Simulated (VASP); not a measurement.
Level of theory: PBE GGA, VASP's PBE PAW potentials (set 64) (plane waves; VASP).

VASP ran on this input.

**KPOINTS**
```
K-points
0
gamma
 1 1 1
0 0 0
```

File POSCAR:
```
Pb32SnTe31
1.0
 13.1200611136   0.0000000000   0.0000000000
  0.0000000000  13.1200611136   0.0000000000
  0.0000000000   0.0000000000  13.1200611136
Te Pb Sn
31 32 1
direct
  0.7476774329   0.2531946614   0.2373249224
  0.9653386034   0.5075931329   0.2466552774
  0.9878087743   0.2580892396   0.4958292691
  0.2447934862   0.2557178503   0.2410129673
  0.7461609613   0.7576805039   0.2397780272
  0.9820318986   0.0217168276   0.2469337438
  0.4905884984   0.2525215085   0.4984896029
  0.7485959536   0.5160872261   0.4989738663
  0.9912533654   0.7607441416   0.4966880140
  0.7413419047   0.2585111667   0.7398183570
  0.9830190318   0.5090017626   0.7343282758
  0.9902659573   0.2590213637   0.9911469764
  0.2420271841   0.7623530242   0.2422294703
  0.4937958349   0.0306245713   0.2461551644
  0.2440094775   0.5110618202   0.4984408250
  0.4923928898   0.7604373125   0.4980670468
  0.7430605064   0.0132552800   0.4962695556
  0.2424943313   0.2596857998   0.7424321862
  0.4914381069   0.5087237773   0.7365944660
  0.7405984237   0.7608332640   0.7421028108
  0.9872656498   0.0210333009   0.7329710526
  0.4912076481   0.2539515847   0.9892028908
  0.7470744858   0.5154856006   0.9901446349
  0.9919499313   0.7611701824   0.9901607001
  0.2434302204   0.0097076302   0.4949431274
  0.2413470203   0.7618162552   0.7433467060
  0.4954871962   0.0175873355   0.7354301713
  0.2430297223   0.5109536079   0.9890604192
  0.4934647064   0.7589307436   0.9896940148
  0.7421269659   0.0129651411   0.9905119316
  0.2428957151   0.0099881769   0.9905481460
  0.5092739487   0.9904888076   0.0124943108
  0.7611560126   0.2376773831   0.0090633942
  0.7462251967   0.9866060468   0.2572082546
  0.0071250173   0.9887979677   0.0073569551
  0.2585773088   0.2420658579   0.0108916349
  0.5102557189   0.4887925984   0.0209181877
  0.7569390811   0.7359905984   0.0104996252
  0.2691385719   0.9920582252   0.2555046825
  0.5176623463   0.2654563611   0.2595747526
  0.7348809540   0.4801614814   0.2607967444
  0.5083495037   0.9908750543   0.5029246649
  0.7612724823   0.2373131669   0.5107368585
  0.7526234439   0.9878356143   0.7584119213
  0.0055655248   0.4898013064   0.0115025773
  0.2573137122   0.7371007472   0.0114584146
  0.0087971173   0.2506076799   0.2567903190
  0.2750274148   0.4886632961   0.2561083213
  0.5106302247   0.7255569131   0.2568764333
  0.0078725997   0.9891570541   0.5130842141
  0.2576183129   0.2404763965   0.5058581958
  0.5137412881   0.4853339048   0.4843069886
  0.7582216138   0.7356593468   0.5069474375
  0.2646769895   0.9909990433   0.7571083852
  0.5093816369   0.2481524779   0.7580044615
  0.7484322011   0.4889019539   0.7595380125
  0.0054079195   0.7329983589   0.2558035069
  0.0057718800   0.4884328385   0.5037402205
  0.2585627803   0.7362454259   0.5052787632
  0.0086875631   0.2395583958   0.7587695625
  0.2703416473   0.4908636005   0.7577839429
  0.5083051446   0.7302384371   0.7558341755
  0.0067276794   0.7309083473   0.7567874134
  0.4954022797   0.5071535195   0.2462280487
```

**INCAR**
```
NELMIN=4
NSW=120
SYSTEM=Pb32SnTe31
IBRION=2   # conjugate gradients
ISMEAR=0   # Gaussian
SIGMA=0.05
NELM=100
LWAVE=F
LASPH=T   # aspherical one-centre terms
LCHARG=F
ISYM=0
PREC=Normal
LREAL=Auto   # projection in real space or not
ENCUT=400
LMAXMIX=4
ALGO=Fast
EDIFF=1E-5
GGA=PE   # PBE
NELECT=320.0
ISIF=2   # forces and stress, cell fixed
EDIFFG=-0.03   # ionic stop
```

POTCAR, in this order: Te Pb Sn (PBE.64 set). Program: vasp_gam.

Output of the run:

File OSZICAR:
```
...
       N       E                     dE             d eps       ncg     rms          rms(c)
DAV:   1    -0.216858037097E+03    0.68890E-02   -0.25667E+00   392   0.251E+00    0.109E+00
RMM:   2    -0.216873026207E+03   -0.14989E-01   -0.17256E-01   392   0.641E-01    0.283E-01
RMM:   3    -0.216876209758E+03   -0.31836E-02   -0.33984E-02   441   0.257E-01    0.223E-01
RMM:   4    -0.216876405517E+03   -0.19576E-03   -0.44271E-03   443   0.102E-01    0.113E-01
RMM:   5    -0.216876411386E+03   -0.58691E-05   -0.98024E-04   420   0.504E-02    0.467E-02
RMM:   6    -0.216876441652E+03   -0.30266E-04   -0.29409E-04   455   0.260E-02    0.248E-02
RMM:   7    -0.216876448459E+03   -0.68067E-05   -0.55504E-05   303   0.119E-02
   8 F= -.21687645E+03 E0= -.21687645E+03  d E =-.300293E-01
       N       E                     dE             d eps       ncg     rms          rms(c)
DAV:   1    -0.216881387534E+03   -0.49459E-02   -0.72125E-01   400   0.133E+00    0.518E-01
RMM:   2    -0.216885205297E+03   -0.38178E-02   -0.45736E-02   392   0.334E-01    0.142E-01
RMM:   3    -0.216886108737E+03   -0.90344E-03   -0.96247E-03   443   0.137E-01    0.134E-01
RMM:   4    -0.216886161470E+03   -0.52733E-04   -0.11868E-03   441   0.540E-02    0.730E-02
RMM:   5    -0.216886151827E+03    0.96431E-05   -0.29814E-04   417   0.279E-02    0.281E-02
RMM:   6    -0.216886157227E+03   -0.54000E-05   -0.83034E-05   341   0.144E-02
   9 F= -.21688616E+03 E0= -.21688616E+03  d E =-.970877E-02
       N       E                     dE             d eps       ncg     rms          rms(c)
DAV:   1    -0.216868821735E+03    0.17330E-01   -0.28701E+00   392   0.266E+00    0.103E+00
RMM:   2    -0.216884112882E+03   -0.15291E-01   -0.18273E-01   392   0.667E-01    0.282E-01
RMM:   3    -0.216887708862E+03   -0.35960E-02   -0.38143E-02   442   0.274E-01    0.268E-01
RMM:   4    -0.216887936017E+03   -0.22715E-03   -0.47721E-03   440   0.108E-01    0.147E-01
RMM:   5    -0.216887909356E+03    0.26660E-04   -0.11932E-03   417   0.558E-02    0.560E-02
RMM:   6    -0.216887938883E+03   -0.29526E-04   -0.36345E-04   459   0.290E-02    0.335E-02
RMM:   7    -0.216887940551E+03   -0.16687E-05   -0.76170E-05   346   0.130E-02
  10 F= -.21688794E+03 E0= -.21688794E+03  d E =-.114921E-01
       N       E                     dE             d eps       ncg     rms          rms(c)
DAV:   1    -0.216886733726E+03    0.12052E-02   -0.51338E-01   416   0.113E+00    0.434E-01
RMM:   2    -0.216889445289E+03   -0.27116E-02   -0.32473E-02   392   0.281E-01    0.120E-01
RMM:   3    -0.216890080423E+03   -0.63513E-03   -0.66818E-03   441   0.115E-01    0.113E-01
RMM:   4    -0.216890121173E+03   -0.40750E-04   -0.81686E-04   440   0.452E-02    0.612E-02
RMM:   5    -0.216890121381E+03   -0.20836E-06   -0.20349E-04   417   0.231E-02    0.227E-02
RMM:   6    -0.216890127827E+03   -0.64455E-05   -0.52828E-05   297   0.118E-02
  11 F= -.21689013E+03 E0= -.21689013E+03  d E =-.136794E-01
       N       E                     dE             d eps       ncg     rms          rms(c)
DAV:   1    -0.216891377477E+03   -0.12561E-02   -0.73251E-01   400   0.133E+00    0.493E-01
RMM:   2    -0.216895156901E+03   -0.37794E-02   -0.44586E-02   393   0.329E-01    0.135E-01
RMM:   3    -0.216895997024E+03   -0.84012E-03   -0.86536E-03   439   0.134E-01    0.133E-01
RMM:   4    -0.216896037910E+03   -0.40885E-04   -0.10702E-03   430   0.533E-02    0.759E-02
RMM:   5    -0.216896027116E+03    0.10794E-04   -0.27810E-04   414   0.277E-02    0.284E-02
RMM:   6    -0.216896033081E+03   -0.59651E-05   -0.75306E-05   340   0.144E-02
  12 F= -.21689603E+03 E0= -.21689603E+03  d E =-.590525E-02
       N       E                     dE             d eps       ncg     rms          rms(c)
DAV:   1    -0.216892323917E+03    0.37032E-02   -0.77014E-01   392   0.137E+00    0.511E-01
RMM:   2    -0.216896365829E+03   -0.40419E-02   -0.47492E-02   393   0.339E-01    0.138E-01
RMM:   3    -0.216897282040E+03   -0.91621E-03   -0.94094E-03   440   0.139E-01    0.138E-01
RMM:   4    -0.216897328487E+03   -0.46447E-04   -0.11664E-03   434   0.554E-02    0.799E-02
RMM:   5    -0.216897315767E+03    0.12720E-04   -0.29969E-04   412   0.289E-02    0.312E-02
RMM:   6    -0.216897322693E+03   -0.69261E-05   -0.86119E-05   356   0.153E-02
  13 F= -.21689732E+03 E0= -.21689732E+03  d E =-.719487E-02
       N       E                     dE             d eps       ncg     rms          rms(c)
DAV:   1    -0.216897454676E+03   -0.13891E-03   -0.79230E-01   392   0.140E+00    0.457E-01
RMM:   2    -0.216901443628E+03   -0.39890E-02   -0.45978E-02   393   0.341E-01    0.145E-01
RMM:   3    -0.216902359713E+03   -0.91609E-03   -0.91303E-03   445   0.139E-01    0.153E-01
RMM:   4    -0.216902413761E+03   -0.54048E-04   -0.10844E-03   430   0.540E-02    0.861E-02
RMM:   5    -0.216902409465E+03    0.42962E-05   -0.28762E-04   416   0.286E-02    0.326E-02
RMM:   6    -0.216902419530E+03   -0.10065E-04   -0.85112E-05   371   0.154E-02    0.185E-02
RMM:   7    -0.216902420978E+03   -0.14483E-05   -0.23354E-05   247   0.775E-03
  14 F= -.21690242E+03 E0= -.21690242E+03  d E =-.509828E-02
       N       E                     dE             d eps       ncg     rms          rms(c)
DAV:   1    -0.216899677433E+03    0.27421E-02   -0.68885E-01   392   0.131E+00    0.426E-01
RMM:   2    -0.216903143401E+03   -0.34660E-02   -0.39852E-02   393   0.318E-01    0.135E-01
RMM:   3    -0.216903937297E+03   -0.79390E-03   -0.79038E-03   443   0.130E-01    0.142E-01
RMM:   4    -0.216903986750E+03   -0.49452E-04   -0.95918E-04   434   0.505E-02    0.805E-02
RMM:   5    -0.216903982368E+03    0.43814E-05   -0.24297E-04   414   0.264E-02    0.304E-02
RMM:   6    -0.216903991083E+03   -0.87143E-05   -0.72483E-05   343   0.143E-02
  15 F= -.21690399E+03 E0= -.21690399E+03  d E =-.666839E-02
       N       E                     dE             d eps       ncg     rms          rms(c)
DAV:   1    -0.216903358341E+03    0.62403E-03   -0.71415E-01   408   0.133E+00    0.484E-01
RMM:   2    -0.216906984988E+03   -0.36266E-02   -0.42885E-02   394   0.328E-01    0.142E-01
RMM:   3    -0.216907811643E+03   -0.82665E-03   -0.85316E-03   443   0.134E-01    0.140E-01
RMM:   4    -0.216907861582E+03   -0.49939E-04   -0.10254E-03   437   0.521E-02    0.780E-02
RMM:   5    -0.216907855360E+03    0.62220E-05   -0.25534E-04   413   0.270E-02    0.279E-02
RMM:   6    -0.216907862316E+03   -0.69560E-05   -0.77586E-05   357   0.146E-02
  16 F= -.21690786E+03 E0= -.21690786E+03  d E =-.387123E-02
       N       E                     dE             d eps       ncg     rms          rms(c)
DAV:   1    -0.216907527189E+03    0.32817E-03   -0.98203E-02   448   0.494E-01    0.182E-01
RMM:   2    -0.216908041180E+03   -0.51399E-03   -0.60450E-03   394   0.123E-01    0.522E-02
RMM:   3    -0.216908161900E+03   -0.12072E-03   -0.12435E-03   444   0.503E-02    0.531E-02
RMM:   4    -0.216908169014E+03   -0.71140E-05   -0.14895E-04   421   0.198E-02    0.308E-02
RMM:   5    -0.216908167258E+03    0.17562E-05   -0.36486E-05   276   0.104E-02
  17 F= -.21690817E+03 E0= -.21690817E+03  d E =-.417618E-02
       N       E                     dE             d eps       ncg     rms          rms(c)
DAV:   1    -0.216907844288E+03    0.32473E-03   -0.55921E-01   400   0.118E+00    0.422E-01
RMM:   2    -0.216910630868E+03   -0.27866E-02   -0.32881E-02   393   0.289E-01    0.123E-01
RMM:   3    -0.216911267820E+03   -0.63695E-03   -0.65584E-03   438   0.118E-01    0.124E-01
RMM:   4    -0.216911309402E+03   -0.41582E-04   -0.83398E-04   441   0.465E-02    0.705E-02
RMM:   5    -0.216911300545E+03    0.88570E-05   -0.20220E-04   411   0.241E-02    0.256E-02
RMM:   6    -0.216911305257E+03   -0.47123E-05   -0.59138E-05   324   0.131E-02
  18 F= -.21691131E+03 E0= -.21691131E+03  d E =-.313800E-02
```

OUTCAR:
```
------------------------ aborting loop because EDIFF is reached ----------------------------------------
  FORCE on cell =-STRESS in cart. coord.  units (eV):
  Direction    XX          YY          ZZ          XY          YZ          ZX
  --------------------------------------------------------------------------------------
  Total       61.4666876     61.5508552     61.7773847     -4.2366563     -4.2801922      4.3080214
  in kB       43.6056554     43.6653655     43.8260699     -3.0055658     -3.0364510      3.0561936
  external PRESSURE =      43.6990303 kB  Pullay stress =       0.0000000 kB
  volume of cell :     2258.43
      direct lattice vectors                 reciprocal lattice vectors
    13.120061114  0.000000000  0.000000000     0.076219157  0.000000000  0.000000000
     0.000000000 13.120061114  0.000000000     0.000000000  0.076219157  0.000000000
     0.000000000  0.000000000 13.120061114     0.000000000  0.000000000  0.076219157
  FREE ENERGIE OF THE ION-ELECTRON SYSTEM (eV)
  ---------------------------------------------------
  free  energy   TOTEN  =      -216.9113052574 eV

  energy  without entropy=     -216.9113052574  energy(sigma->0) =     -216.91130526

 reached required accuracy - stopping structural energy minimisation
```
(Selected blocks of OUTCAR.)

**CONTCAR**
```
Pb32SnTe31
   1.00000000000000
    13.1200611136000003    0.0000000000000000    0.0000000000000000
     0.0000000000000000   13.1200611136000003    0.0000000000000000
     0.0000000000000000    0.0000000000000000   13.1200611136000003
  Te              Pb              Sn
    31    32     1
Direct
     0.7503541056464400    0.2493584871494460    0.2397039497114311
     0.9753535559020946    0.5098660922452251    0.2414524593906766
     0.9891294099429673    0.2564503967737669    0.4928911040087048
     0.2408933729670730    0.2530430583696139    0.2442056109594260
     0.7468637190251733    0.7584057934660585    0.2438595846003305
     0.9808542933995119    0.0193445998493582    0.2415208606175417
     0.4900863719958070    0.2483121404882310    0.4995962016255365
     0.7510005085288655    0.5102974821215593    0.5003214524171787
     0.9901403033039203    0.7596106173419456    0.4923610065936946
     0.7430379554391695    0.2568335756423473    0.7402577004882949
     0.9807034990993770    0.5079423173431893    0.7308390800152996
     0.9907153244317162    0.2586625602826311    0.9904734912503579
     0.2415482455653102    0.7579452271084401    0.2422888193190112
     0.4907722167196462    0.0241946480901930    0.2413493178082232
     0.2413768457660523    0.5061002237729110    0.4956439557089519
     0.4940292813087378    0.7584264138740828    0.4966235412158143
     0.7429090245504663    0.0108909667343092    0.4934056497985743
     0.2411082430681823    0.2580927907469539    0.7409368807136700
     0.4902176019321874    0.5094496171278244    0.7229266075166783
     0.7416820820584656    0.7590330909611761    0.7407889044394732
     0.9844056603442509    0.0161442932059906    0.7343487049443246
     0.4936730529056252    0.2541548983428311    0.9918271705621740
     0.7463202450743147    0.5065219230809874    0.9913258714322214
     0.9877276662844112    0.7597215249169953    0.9898716139492296
     0.2403041236027282    0.0096898430639907    0.4922706811556654
     0.2400656468067798    0.7594420017625275    0.7362622299957478
     0.4922814926728217    0.0196598146786016    0.7315139056608246
     0.2417544637933287    0.5080058827732813    0.9915354735372508
     0.4921535705941361    0.7580772505738587    0.9917091926753240
     0.7414250122432589    0.0096002293557805    0.9902231374382490
     0.2398423348841145    0.0128997633777842    0.9900050390531997
     0.5081928222633751    0.9913464505500307    0.0134844104206736
     0.7586937385388027    0.2410177624815655    0.0081327367575312
     0.7472460104892933    0.9912071519934850    0.2608415686723535
     0.0073577716022513    0.9923060866751570    0.0131322165953951
     0.2630995689121883    0.2443055349682588    0.0136395161119318
     0.5157957154085049    0.4849044478161794    0.0203400105861686
     0.7563610559525642    0.7371789514974522    0.0130915920631358
     0.2626535038894366    0.9912258419092894    0.2591824817491822
     0.5198830222852294    0.2688703432457076    0.2690153708078639
     0.7309804663048141    0.4804915366398148    0.2693580395866961
     0.5098022984209619    0.9911577805119760    0.4973728778236953
     0.7591701429053930    0.2408187390111879    0.5102354608928880
     0.7523359730153226    0.9908850767109584    0.7582222440654492
     0.0083708822415837    0.4915750302777472    0.0136726488509459
     0.2617580214362026    0.7384335609440101    0.0119278667737563
     0.0082204113639540    0.2532830906037155    0.2600665191887783
     0.2697649693921845    0.4837500308506416    0.2651088869445071
     0.5162452274733770    0.7309535021170011    0.2658283917670263
     0.0082674165032651    0.9915807705548980    0.5020510274450335
     0.2586511201209408    0.2414521297695973    0.5091084246714517
     0.5203047230162168    0.4790729616965394    0.4802497904826272
     0.7585167864261485    0.7418584121875785    0.5092173099548153
     0.2640070341209338    0.9918333834280902    0.7574828057193845
     0.5100873365163912    0.2536851382940102    0.7592276500883482
     0.7467113299969773    0.4895983552251835    0.7588143672474228
     0.0083635550530478    0.7376876575819733    0.2596768621002406
     0.0087245394255986    0.4890067746418071    0.4967596215847824
     0.2634865678375859    0.7365038331909056    0.5047778788509615
     0.0092660107133265    0.2484468988583267    0.7586422544545707
     0.2624108875864900    0.4913551522952248    0.7583685537390509
     0.5085385393860752    0.7368571904716598    0.7583975402137494
     0.0077416454154114    0.7360557748072533    0.7573981048990125
     0.4941986761292181    0.5064891233709039    0.2443117706874996
```

### OUTCAR
```
 val. band max:        4.1415558317   @ k =   0.0000   0.0000   0.0000

 cond. band min:       5.0084395205   @ k =   0.0000   0.0000   0.0000


 Fermi energy:         4.4169043859

 k-point     1 :       0.0000    0.0000    0.0000
  band No.  band energies     occupation
      1      -7.7447      2.00000
      2      -7.1734      2.00000
      3      -7.1709      2.00000
      4      -7.1689      2.00000
      5      -7.1064      2.00000
      6      -7.1052      2.00000
      7      -7.0054      2.00000
      8      -6.7305      2.00000
      9      -6.7279      2.00000
     10      -6.7195      2.00000
     11      -6.6781      2.00000
     12      -6.6706      2.00000
     13      -6.6682      2.00000
     14      -6.6452      2.00000
     15      -6.5900      2.00000
     16      -6.5864      2.00000
     17      -6.5841      2.00000
     18      -6.5220      2.00000
     19      -6.5208      2.00000
     20      -6.4178      2.00000
     21      -6.4166      2.00000
     22      -6.3758      2.00000
     23      -6.3279      2.00000
     24      -6.2892      2.00000
     25      -6.2885      2.00000
     26      -6.1462      2.00000
     27      -6.1456      2.00000
     28      -6.1363      2.00000
     29      -6.1168      2.00000
     30      -6.0971      2.00000
     31      -6.0964      2.00000
     32      -4.7536      2.00000
     33      -4.4024      2.00000
     34      -4.3309      2.00000
     35      -4.3298      2.00000
     36      -3.8945      2.00000
     37      -3.8733      2.00000
     38      -3.8717      2.00000
     39      -3.8641      2.00000
     40      -3.8584      2.00000
     41      -3.8451      2.00000
     42      -3.8444      2.00000
     43      -3.8060      2.00000
     44      -3.7879      2.00000
     45      -3.7872      2.00000
     46      -3.7616      2.00000
     47      -3.7604      2.00000
     48      -3.7475      2.00000
     49      -3.5915      2.00000
     50      -3.5722      2.00000
     51      -3.5709      2.00000
...
```

The cell is charged, with a uniform compensating background. The supercell is sampled at Γ alone, which is coarse: total energies, pressure and levels can be off, energies of defects by several tenths of an eV. Unless said otherwise, spin-orbit coupling is left out, though it shifts the bands of the heavy elements here.

The cell is a supercell with a defect, built from PbTe (rock salt): Sn_Te, charge -2. The host hasn't stayed rock salt: in the starting and the final positions, Pb and Te are shifted against each other throughout the cell, which splits their bonds into short and long ones (near 3.0 and 3.5 Å at the start). Real PbTe is cubic, without this polar distortion, which the Γ-only sampling may favour. The energy and levels are thus not those of the defect in cubic PbTe. The run is not spin-polarised, so no state with unpaired spins was tried.
